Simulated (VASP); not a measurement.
# From an unnamed-code input to VASP: TlSbO2 (strained I-III-VI2 or I-V-VI2 ordering on rocksalt lattice)

Unnamed-code input

```yaml
crystal:
  lattice:
    - [1.8108654446, 1.0150520892, 6.4759405486]
    - [-1.8108654446, 1.0150520892, 6.4759405486]
    - [0.0, -2.0301041785, 6.4759405486]
  atoms:
    - { symbol: Tl, position: [1.0, 0.0, 0.0] }
    - { symbol: Sb, position: [0.5, 0.5, 0.5] }
    - { symbol: O, position: [0.2249382811, 0.2249382811, 0.2284730691] }
    - { symbol: O, position: [0.7750617189, 0.7750617189, 0.7715269309] }
kpoints:
  mp_grid: { grid: [8, 8, 8] }
  band_path:
    path:
      - [0.0, 0.0, 0.0]
      - [0.5, 0.5, 0.5]
      - [0.8169546233, 0.1830453767, 0.5]
      - [0.5, -0.1830453767, 0.1830453767]
      - [0.5, 0.0, 0.0]
      - [0.3415226883, -0.3415226883, 0.0]
      - [0.6584773117, 0.0, 0.3415226883]
      - [0.5, 0.0, 0.5]
      - [-0.019206, 0.406087, -0.454753]
      - [0.318359, 0.3361, -0.184408]
    npoints: 1
hamiltonian:
  xc: pbe
scf:
  occupations: { method: fermi_dirac, width: 0.02 }
  n_extra_bands: 5
output:
  forces: true
  stress: true
  eigenvalues: true
```

Question: Translate this input to VASP.

Answer: 

INCAR

```
LCHARG = .TRUE.
LWAVE = .FALSE.
NBANDS = 23
PREC = Accurate
ENCUT = 520
EDIFF = 1E-7
GGA = PE
SIGMA = 0.02
ISIF = 2
NELM = 120
NSW = 0
ISMEAR = -1
LREAL = .FALSE.
LASPH = .TRUE.
IBRION = -1
LELF = .TRUE.
```

KPOINTS

```
KPOINTS created by Atomic Simulation Environment
0
Gamma
8 8 8
0 0 0
```

KPOINTS_OPT

```
special points
10
Reciprocal
0.0000000000 0.0000000000 0.0000000000 1
0.5000000000 0.5000000000 0.5000000000 1
0.8169546233 0.1830453767 0.5000000000 1
0.5000000000 -0.1830453767 0.1830453767 1
0.5000000000 0.0000000000 0.0000000000 1
0.3415226883 -0.3415226883 0.0000000000 1
0.6584773117 0.0000000000 0.3415226883 1
0.5000000000 0.0000000000 0.5000000000 1
-0.0192060000 0.4060870000 -0.4547530000 1
0.3183590000 0.3361000000 -0.1844080000 1
```

POSCAR

```
Tl Sb O
 1.0000000000000000
     1.8108654446000001    1.0150520891999999    6.4759405485999997
    -1.8108654446000001    1.0150520891999999    6.4759405485999997
     0.0000000000000000   -2.0301041784999998    6.4759405485999997
 Tl  Sb  O
   1   1   2
Cartesian
  1.8108654446000001  1.0150520891999997  6.4759405485999997
  0.0000000000000000 -0.0000000000500000  9.7139108228999991
 -0.0000000000000000 -0.0071759879071262  4.3929518832067185
  0.0000000000000000  0.0071759878071258 15.0348697625932797
```

VASP ran with the recommended PBE PAW datasets (30 valence electrons in the cell). Other inputs would serve too.

```tsv
	unnamed code	VASP
gap between bands v and c	-0.29 eV (bands overlap: a metal)	-0.29 eV (bands overlap: a metal)
least direct gap	0.00 eV	0.01 eV
pressure	0.4 GPa	-0.2 GPa
largest force	0.13 eV/Å	0.09 eV/Å
```

The two codes use different PAW datasets and cutoffs. VASP's cell holds 30 valence electrons and the unnamed code's 40. The unnamed code's stress includes a Pulay correction; VASP's doesn't.

Timing: the PBE single point behind this (4 atoms in its input) took 13 min (wall time) on one MPI rank of Intel Xeon Platinum 8488C. Command: `mpirun -np 1 vasp_std`. The host was shared, so the time is rough.
